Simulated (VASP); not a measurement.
Computed with PBEsol GGA, VASP's PBE PAW potentials (set 64) (plane waves; VASP).

Input for VASP

File KPOINTS:
```
Regular mesh
0
Gamma
6 6 6
0 0 0
```

**INCAR**
```
ALGO = Normal
EDIFF = 1E-7
ENCUT = 530
GGA = PS
IBRION = 6
ISIF = 3
ISMEAR = 0
LASPH = .TRUE.
LCHARG = .FALSE.
LMAXMIX = 4
LREAL = .FALSE.
LWAVE = .FALSE.
NELM = 100
NFREE = 2
NSW = 1
POTIM = 0.015
PREC = Accurate
SIGMA = 0.05
SYSTEM = TlCl
```

File POSCAR:
```
TlCl
1
    3.7676659106     0.0000000000     0.0000000000
    0.0000000000     3.7676659106     0.0000000000
    0.0000000000     0.0000000000     3.7676659106
Tl Cl
1 1
Direct
  0.0000000000   0.0000000000   0.0000000000
  0.5000000000   0.5000000000   0.5000000000
```

POTCAR, in this order: Tl_d Cl (PBE.64 set). Program: vasp_std.

Output

### OUTCAR
```


 TOTAL ELASTIC MODULI (kBar)
 Direction    XX          YY          ZZ          XY          YZ          ZX
 --------------------------------------------------------------------------------
 XX         483.5777    215.0208    215.0208      0.0000      0.0000     -0.0000
 YY         215.0208    483.5777    215.0208      0.0000     -0.0000      0.0000
 ZZ         215.0208    215.0208    483.5777      0.0000      0.0000      0.0000
 XY           0.0000      0.0000      0.0000    110.1676      0.0000      0.0000
 YZ           0.0000     -0.0000      0.0000      0.0000    110.1676      0.0000
 ZX          -0.0000      0.0000      0.0000      0.0000      0.0000    110.1676
 --------------------------------------------------------------------------------
```
(Selected blocks of OUTCAR.)

The compound is TlCl in the CsCl type structure. It was relaxed first, which changed the volume by -6 %.
